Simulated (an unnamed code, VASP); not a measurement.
## Cross-check of RePd (Pd-Re stack, (111) layers) between VASP and the unnamed code

Wanted: the spread between two codes on one cell, functional and k mesh. The cell is taken from a series of runs on this material, whose earlier steps may have relaxed, scaled, displaced or heated it; both programs get it as it stands.

Program: the unnamed code. Level of theory: plane waves, with VASP 6.6.1 beside it; PBE. Results are calculated unless marked as measured.

## (1) The starting structure

The cell holds 2 atoms: 1 Pd and 1 Re. Cell: a = 2.685 Å, b = 2.685 Å, c = 28.290 Å, α = 90.0°, β = 90.0°, γ = 120.0°. It derives from RePd. Vacuum lies along c.

Coordinates:

```cif
data_structure
_symmetry_space_group_name_H-M 'P 1'
_symmetry_Int_Tables_number 1
_cell_length_a 2.6852
_cell_length_b 2.6852
_cell_length_c 28.2904
_cell_angle_alpha 90.000
_cell_angle_beta 90.000
_cell_angle_gamma 120.000
_cell_volume 176.66
loop_
_atom_site_label
_atom_site_type_symbol
_atom_site_fract_x
_atom_site_fract_y
_atom_site_fract_z
_atom_site_occupancy
Pd1 Pd 0.00000 0.00000 0.19484 1
Re2 Re 0.33333 0.66667 0.27335 1
```

## (2) VASP: zone-centre phonons, PBE

Second derivatives magnify differences that forces hide, and they need a tight electronic threshold.

Lines of VASP's logs that name or quote its potential files are left out.

Input file INCAR:

```
SYSTEM = RePd
PREC = Accurate
ENCUT = 600
EDIFF = 1E-08
NELM = 120
ISMEAR = -1
SIGMA = 0.1
LREAL = .FALSE.
ALGO = Normal
GGA = PE
NBANDS = 14
LASPH = .TRUE.
LORBIT = 11
LWAVE = .FALSE.
LCHARG = .FALSE.
ISIF = 2
IBRION = 8
GGA_COMPAT = .FALSE.
NELMDL = -8
KPAR = 2
```

Input file POSCAR:

```
RePd
1.0
    2.6852105685     -0.0000028189      0.0000000000
   -1.3426028430      2.3254619763      0.0000000000
    0.0000000000      0.0000000000     28.2904453460
Pd Re
1 1
Direct
    0.0000000000      0.0000000000      0.1948392170
    0.3333333333      0.6666666667      0.2733478277
```

Input file KPOINTS:

```
Automatic mesh
0
Gamma
24 24 1
0 0 0
```

PAW data sets: Pd and Re (PBE family, release 64).

On the command line:

```sh
mpirun -np 2 vasp_std
```

Numbers of over 12 decimals in the logs are rounded to 6 here.

Log:

```text
[banner, memory and clock lines left out]
running    2 mpi-ranks, on    1 nodes
 distrk:  each k-point on    1 cores,    2 groups
 distr:  one band on    1 cores,    1 groups

 POSCAR found type information on POSCAR PdRe
 POSCAR found :  2 types and       2 ions
 LDA part: xc-table for (Slater+PW92), standard interpolation
 POSCAR, INCAR and KPOINTS ok, starting setup
 FFT: planning ... GRIDC
 FFT: planning ... GRID_SOFT
 FFT: planning ... GRID
 WAVECAR not read
 entering main loop
       N       E                     dE             d eps       ncg     rms          rms(c)
DAV:   1     0.842332504587E+02    0.84233E+02   -0.64885E+03  2578   0.101E+03
DAV:   2    -0.124375301503E+02   -0.96671E+02   -0.88263E+02  2818   0.193E+02
DAV:   3    -0.167757885434E+02   -0.43383E+01   -0.39685E+01  2630   0.512E+01
DAV:   4    -0.169570714285E+02   -0.18128E+00   -0.16127E+00  2364   0.824E+00
DAV:   5    -0.169681784727E+02   -0.11107E-01   -0.11075E-01  2602   0.199E+00
DAV:   6    -0.169685039105E+02   -0.32544E-03   -0.32543E-03  2456   0.408E-01
DAV:   7    -0.169685215980E+02   -0.17687E-04   -0.17687E-04  2684   0.831E-02
DAV:   8    -0.169685219962E+02   -0.39826E-06   -0.39832E-06  2472   0.117E-02    0.255E+01
DAV:   9    -0.161189572197E+02    0.84956E+00   -0.13271E+00  2928   0.290E+01    0.921E+00
DAV:  10    -0.163604717434E+02   -0.24151E+00   -0.22072E+00  2670   0.265E+01    0.513E+00
DAV:  11    -0.159341865750E+02    0.42629E+00   -0.51937E-01  2640   0.192E+01    0.201E+00
DAV:  12    -0.159122309432E+02    0.21956E-01   -0.30204E-01  2622   0.122E+01    0.121E+00
DAV:  13    -0.158985497525E+02    0.13681E-01   -0.29495E-02  2634   0.272E+00    0.656E-01
DAV:  14    -0.158923340865E+02    0.62157E-02   -0.98106E-03  2640   0.254E+00    0.194E-01
[...]
DAV:  26    -0.158919796894E+02   -0.23318E-05   -0.86579E-08  1994   0.332E-03    0.150E-04
DAV:  27    -0.158919804775E+02   -0.78807E-06   -0.23115E-08  1672   0.111E-03    0.225E-04
DAV:  28    -0.158919806142E+02   -0.13673E-06   -0.30074E-09  1686   0.103E-03    0.284E-04
DAV:  29    -0.158919807276E+02   -0.11338E-06   -0.27206E-09  1528   0.715E-04    0.536E-05
DAV:  30    -0.158919807518E+02   -0.24238E-07   -0.71034E-10  1682   0.427E-04    0.984E-05
DAV:  31    -0.158919807673E+02   -0.15536E-07   -0.39181E-10  1424   0.375E-04    0.664E-05
DAV:  32    -0.158919807778E+02   -0.10408E-07   -0.28809E-10  1544   0.317E-04    0.441E-05
DAV:  33    -0.158919807807E+02   -0.29236E-08   -0.17957E-10  1478   0.279E-04
   1 F= -.15891981E+02 E0= -.15858165E+02  d E =-.676319E-01
 Linear response reoptimize wavefunctions to high precision
DAV:   1    -0.158919807835E+02   -0.28065E-08   -0.17831E-10  1502   0.200E-04
DAV:   2    -0.158919807835E+02    0.45475E-11   -0.13713E-10  1454   0.199E-04
 Linear response DOF=           4
 Linear response progress:
  Degree of freedom:   1/  4
       N       E                     dE             d eps       ncg     rms          rms(c)
RMM:   1    -0.234356058663E+00   -0.23436E+00   -0.18939E-01 15339   0.651E+00
RMM:   2    -0.238790035494E+00   -0.44340E-02   -0.19634E-02 14460   0.150E+00    0.778E-02
RMM:   3    -0.238901092508E+00   -0.11106E-03   -0.31323E-03 16126   0.463E-01    0.599E-02
RMM:   4    -0.238709679563E+00    0.19141E-03   -0.15779E-04 15272   0.117E-01    0.321E-02
RMM:   5    -0.238621347104E+00    0.88332E-04   -0.15846E-04 16553   0.836E-02    0.892E-03
RMM:   6    -0.238616205833E+00    0.51413E-05   -0.36274E-06 16779   0.202E-02    0.792E-03
RMM:   7    -0.238572667834E+00    0.43538E-04   -0.18591E-06 16294   0.104E-02    0.415E-03
RMM:   8    -0.238545305232E+00    0.27363E-04   -0.17825E-06 16144   0.102E-02    0.258E-03
RMM:   9    -0.238546666626E+00   -0.13614E-05   -0.17162E-07 15871   0.409E-03    0.177E-03
RMM:  10    -0.238556272859E+00   -0.96062E-05   -0.44138E-08 17179   0.159E-03    0.920E-04
RMM:  11    -0.238566278311E+00   -0.10005E-04   -0.89212E-08 17072   0.186E-03    0.146E-04
RMM:  12    -0.238566380140E+00   -0.10183E-06    0.59561E-09 16722   0.460E-04    0.936E-05
RMM:  13    -0.238565881374E+00    0.49877E-06   -0.47157E-09 17411   0.118E-04    0.416E-05
RMM:  14    -0.238565671953E+00    0.20942E-06    0.30504E-10 17526   0.746E-05    0.109E-05
RMM:  15    -0.238565652295E+00    0.19658E-07   -0.26783E-11 17636   0.339E-05    0.231E-06
RMM:  16    -0.238565655298E+00   -0.30030E-08   -0.46969E-10 17967   0.156E-05    0.236E-06
 first order change of Fermi-energy   0.14364E-03
 force on displaced ion       1 direction 1 :  -1.715   0.000   0.000
 Linear response progress:
  Degree of freedom:   2/  4
       N       E                     dE             d eps       ncg     rms          rms(c)
RMM:   1    -0.275826106193E+00   -0.27583E+00    0.12525E-02  2206   0.180E+01
RMM:   2    -0.309318734762E+00   -0.33493E-01   -0.64671E-02  3742   0.223E+00    0.274E-01
RMM:   3    -0.312815983087E+00   -0.34972E-02   -0.91982E-03  3451   0.913E-01    0.530E-01
RMM:   4    -0.310265903706E+00    0.25501E-02   -0.11163E-03  2952   0.438E-01    0.220E-01
RMM:   5    -0.310672454105E+00   -0.40655E-03   -0.71028E-04  3259   0.198E-01    0.591E-02
RMM:   6    -0.310964413246E+00   -0.29196E-03   -0.10045E-04  3677   0.757E-02    0.214E-02
RMM:   7    -0.310840876508E+00    0.12354E-03   -0.10527E-05  3080   0.352E-02    0.109E-02
RMM:   8    -0.310717212495E+00    0.12366E-03   -0.13749E-05  3749   0.247E-02    0.227E-03
RMM:   9    -0.310723511367E+00   -0.62989E-05   -0.68261E-07  3308   0.869E-03    0.145E-03
RMM:  10    -0.310723091576E+00    0.41979E-06   -0.10293E-07  3596   0.285E-03    0.594E-04
RMM:  11    -0.310731785451E+00   -0.86939E-05   -0.19888E-08  3718   0.114E-03    0.212E-04
RMM:  12    -0.310736601948E+00   -0.48165E-05   -0.42627E-08  3631   0.100E-03    0.158E-04
RMM:  13    -0.310738398526E+00   -0.17966E-05   -0.62279E-08  3722   0.472E-04    0.143E-04
RMM:  14    -0.310738941585E+00   -0.54306E-06    0.35491E-08  3708   0.505E-04    0.532E-05
RMM:  15    -0.310739626359E+00   -0.68477E-06   -0.28815E-08  3943   0.246E-04    0.407E-05
RMM:  16    -0.310739820534E+00   -0.19418E-06    0.20080E-08  3769   0.128E-04    0.243E-05
RMM:  17    -0.310740025788E+00   -0.20525E-06   -0.17424E-08  3995   0.103E-04    0.180E-05
RMM:  18    -0.310739734169E+00    0.29162E-06    0.22690E-09  3768   0.844E-05    0.853E-06
RMM:  19    -0.310739760719E+00   -0.26550E-07   -0.21789E-08  3662   0.316E-05    0.469E-06
RMM:  20    -0.310739834645E+00   -0.73926E-07    0.46390E-10  3944   0.279E-05    0.397E-06
RMM:  21    -0.310739872660E+00   -0.38015E-07   -0.36689E-09  3938   0.172E-05    0.366E-06
RMM:  22    -0.310739822198E+00    0.50462E-07    0.28315E-09  3856   0.144E-05    0.934E-07
RMM:  23    -0.310739820003E+00    0.21959E-08    0.46804E-10  3888   0.116E-05    0.705E-07
 first order change of Fermi-energy   0.38550E+00
 force on displaced ion       1 direction 3 :   0.000   0.000  -7.976
 Linear response progress:
  Degree of freedom:   3/  4
       N       E                     dE             d eps       ncg     rms          rms(c)
RMM:   1    -0.730168519671E-01   -0.73017E-01   -0.39858E+00  8144   0.130E+02
RMM:   2    -0.142361789439E+00   -0.69345E-01   -0.77538E-02 18969   0.229E+00    0.137E-01
RMM:   3    -0.141350602549E+00    0.10112E-02   -0.12389E-03 17345   0.307E-01    0.888E-02
RMM:   4    -0.140315410924E+00    0.10352E-02   -0.11677E-03 19145   0.291E-01    0.189E-02
RMM:   5    -0.140349928495E+00   -0.34518E-04   -0.26173E-05 17527   0.513E-02    0.109E-02
RMM:   6    -0.140336141964E+00    0.13787E-04   -0.41138E-06 18377   0.233E-02    0.354E-03
RMM:   7    -0.140331688372E+00    0.44536E-05   -0.73286E-07 18744   0.946E-03    0.304E-03
RMM:   8    -0.140331428228E+00    0.26014E-06   -0.16676E-07 18633   0.408E-03    0.473E-04
RMM:   9    -0.140332121596E+00   -0.69337E-06   -0.33640E-08 20590   0.111E-03    0.101E-04
RMM:  10    -0.140332191654E+00   -0.70058E-07   -0.46065E-10 20419   0.254E-04    0.902E-05
RMM:  11    -0.140332248973E+00   -0.57319E-07    0.54256E-10 19311   0.147E-04    0.225E-05
RMM:  12    -0.140332228644E+00    0.20329E-07    0.21166E-09 20731   0.584E-05    0.146E-05
RMM:  13    -0.140332214396E+00    0.14248E-07   -0.32657E-10 19422   0.244E-05    0.312E-06
RMM:  14    -0.140332210624E+00    0.37721E-08   -0.35643E-10 20877   0.118E-05    0.190E-06
 first order change of Fermi-energy   0.10997E-03
 force on displaced ion       2 direction 1 :  -1.703   0.000   0.000
 Linear response progress:
  Degree of freedom:   4/  4
       N       E                     dE             d eps       ncg     rms          rms(c)
RMM:   1    -0.147160955036E+00   -0.14716E+00   -0.54384E+00  1726   0.146E+02
RMM:   2    -0.220012782617E+00   -0.72852E-01   -0.70913E-02  3950   0.222E+00    0.268E-01
RMM:   3    -0.220092683168E+00   -0.79901E-04   -0.21298E-03  3698   0.362E-01    0.230E-01
RMM:   4    -0.220705704364E+00   -0.61302E-03   -0.84184E-04  3601   0.329E-01    0.193E-01
RMM:   5    -0.220034841246E+00    0.67086E-03   -0.36135E-04  3512   0.268E-01    0.253E-02
RMM:   6    -0.220051172051E+00   -0.16331E-04   -0.66137E-05  4152   0.553E-02    0.135E-02
RMM:   7    -0.220027319172E+00    0.23853E-04   -0.37384E-06  3900   0.223E-02    0.359E-03
RMM:   8    -0.220009271080E+00    0.18048E-04   -0.66535E-07  4155   0.542E-03    0.113E-03
RMM:   9    -0.220008488130E+00    0.78295E-06   -0.12392E-07  3419   0.354E-03    0.420E-04
RMM:  10    -0.220008357553E+00    0.13058E-06   -0.37809E-08  4338   0.108E-03    0.336E-04
RMM:  11    -0.220008060744E+00    0.29681E-06   -0.10584E-09  4041   0.558E-04    0.499E-05
RMM:  12    -0.220007861836E+00    0.19891E-06    0.75657E-10  4164   0.162E-04    0.314E-05
RMM:  13    -0.220007598564E+00    0.26327E-06    0.50160E-10  4299   0.132E-04    0.221E-05
RMM:  14    -0.220007573860E+00    0.24704E-07    0.18680E-09  4171   0.760E-05    0.143E-05
RMM:  15    -0.220007626923E+00   -0.53062E-07    0.53166E-10  4418   0.586E-05    0.713E-06
RMM:  16    -0.220007683624E+00   -0.56701E-07   -0.25247E-09  4243   0.453E-05    0.502E-06
RMM:  17    -0.220007685138E+00   -0.15139E-08   -0.16990E-09  4232   0.303E-05    0.249E-06
 first order change of Fermi-energy  -0.38616E+00
 force on displaced ion       2 direction 3 :  -0.000   0.000  -7.967
 Linear response finished
```

Parts of OUTCAR (step 2):

```text
ion  position               nearest neighbor table
   1  0.000  0.000  0.195-   2 2.71   2 2.71   2 2.71
   2  0.333  0.667  0.273-   1 2.71   1 2.71   1 2.71

  LATTYP: Found a hexagonal cell.
 ALAT       =     2.6852105685
 C/A-ratio  =    10.5356524653

 Subroutine GETGRP returns: Found  6 space group operations
 (whereof  6 operations were pure point group operations)

The static configuration has the point symmetry C_3v.

 Found     61 irreducible k-points:

   k-points           NKPTS =     61   k-points in BZ     NKDIM =     61   number of bands    NBANDS=     14

   dimension x,y,z NGX =    24 NGY =   24 NGZ =  240
   dimension x,y,z NGXF=    48 NGYF=   48 NGZF=  480

   ENCUT  =  600.0 eV  44.10 Ry    6.64 a.u.   5.36  5.36 56.50*2*pi/ulx,y,z

   NELECT =      17.0000    total number of electrons

 k-points in reciprocal lattice and weights: Automatic mesh
   0.00000000  0.00000000  0.00000000       0.002
   0.04166667 -0.00000000  0.00000000       0.010
   0.08333333  0.00000000  0.00000000       0.010
   0.12500000 -0.00000000  0.00000000       0.010
   0.16666667  0.00000000  0.00000000       0.010
   0.20833333 -0.00000000  0.00000000       0.010
   0.25000000 -0.00000000  0.00000000       0.010
   0.29166667  0.00000000  0.00000000       0.010
   0.33333333 -0.00000000  0.00000000       0.010
[...]
0.33333333  0.29166667  0.00000000       0.021
   0.33333333  0.33333333  0.00000000       0.003

 average (electrostatic) potential at core
       1 -83.3086       2 -50.0464

  Total       -0.2450573     -0.2450573      0.1617942     -0.0000000     -0.0000000      0.0000000
  in kB       -2.2225476     -2.2225476      1.4673927     -0.0000000     -0.0000000      0.0000000
  external PRESSURE =      -0.9925675 kB  Pullay stress =       0.0000000 kB

  energy-cutoff  :      600.00
  volume of cell :      176.66
      direct lattice vectors                 reciprocal lattice vectors
     2.685210569 -0.000002819  0.000000000     0.372410498  0.215010780  0.000000000
    -1.342602843  2.325461976  0.000000000     0.000000451  0.430022342  0.000000000
     0.000000000  0.000000000 28.290445346     0.000000000  0.000000000  0.035347623

 POSITION                                       TOTAL-FORCE (eV/Angst)
 -----------------------------------------------------------------------------------
      0.00000      0.00000      5.51209        -0.000000      0.000000     -0.080385
      0.00000      1.55031      7.73313         0.000000     -0.000000      0.080385
 -----------------------------------------------------------------------------------
    total drift:                                0.000000      0.000000     -0.000097

 Eigenvectors and eigenvalues of the dynamical matrix
 ----------------------------------------------------

   1 f  =    5.364104 THz    33.703657 2PiTHz  178.927239 cm-1    22.184140 meV
             X         Y         Z           dx          dy          dz
      0.000000  0.000000  5.512088    -0.000000   -0.000000    0.797859
      0.000002  1.550307  7.733132     0.000000    0.000000   -0.602844

   2 f  =    2.484581 THz    15.611080 2PiTHz   82.876688 cm-1    10.275395 meV
             X         Y         Z           dx          dy          dz
      0.000000  0.000000  5.512088    -0.211086   -0.770291    0.000000
      0.000002  1.550307  7.733132     0.159035    0.580347    0.000000

   3 f  =    2.484581 THz    15.611080 2PiTHz   82.876688 cm-1    10.275395 meV
             X         Y         Z           dx          dy          dz
      0.000000  0.000000  5.512088     0.770291   -0.211086    0.000000
      0.000002  1.550307  7.733132    -0.580347    0.159035    0.000000

   4 f/i=    0.001397 THz     0.008780 2PiTHz    0.046612 cm-1     0.005779 meV
             X         Y         Z           dx          dy          dz
      0.000000  0.000000  5.512088     0.000000    0.000000    0.602844
      0.000002  1.550307  7.733132     0.000000    0.000000    0.797859

   5 f/i=    0.004074 THz     0.025598 2PiTHz    0.135894 cm-1     0.016849 meV
             X         Y         Z           dx          dy          dz
      0.000000  0.000000  5.512088    -0.208661    0.564407   -0.000000
      0.000002  1.550307  7.733132    -0.276954    0.749134   -0.000000

   6 f/i=    0.004074 THz     0.025598 2PiTHz    0.135894 cm-1     0.016849 meV
             X         Y         Z           dx          dy          dz
      0.000000  0.000000  5.512088    -0.564407   -0.208661    0.000000
      0.000002  1.550307  7.733132    -0.749134   -0.276954    0.000000

 ELASTIC MODULI CONTR FROM IONIC RELAXATION (kBar)
 Direction    XX          YY          ZZ          XY          YZ          ZX
 --------------------------------------------------------------------------------
 XX        -108.5251    -72.7216   -178.5840     -0.0000     36.2755      0.0001
 YY         -72.7216   -108.5251   -178.5840     -0.0000    -36.2755     -0.0001
 ZZ        -178.5840   -178.5840   -351.9209     -0.0000     -0.0000     -0.0000
 XY          -0.0000     -0.0000     -0.0000    -17.9018     -0.0001     16.9376
 YZ          36.2755    -36.2755     -0.0000     -0.0001    -73.5076     -0.0000
 ZX           0.0001     -0.0001     -0.0000     16.9376     -0.0000    -16.0253
 --------------------------------------------------------------------------------
```

This run has no spin polarisation. Its electron count is odd, so without a moment it is a metal by construction. Energies printed during the response cycles are not total energies of the cell. The data set Re keeps the semicore shell frozen, which is cheaper and a little less accurate.

[end of part 1 of 2]

[Lines on the potential files, build, host, timing and source positions are cut from VASP's logs without a mark.]

[Logs are printed without paths, hosts, clocks, repeated set-up lines and the standing remarks that a program may print on its own settings, such as how far it seeks lower states.]

[Hosts, paths, dates, database ids (printed as entryN), source tags and the programs' standing remarks are cut or masked in the printed files.]

[VASP runs that did not converge can be left out without a line of their own.]
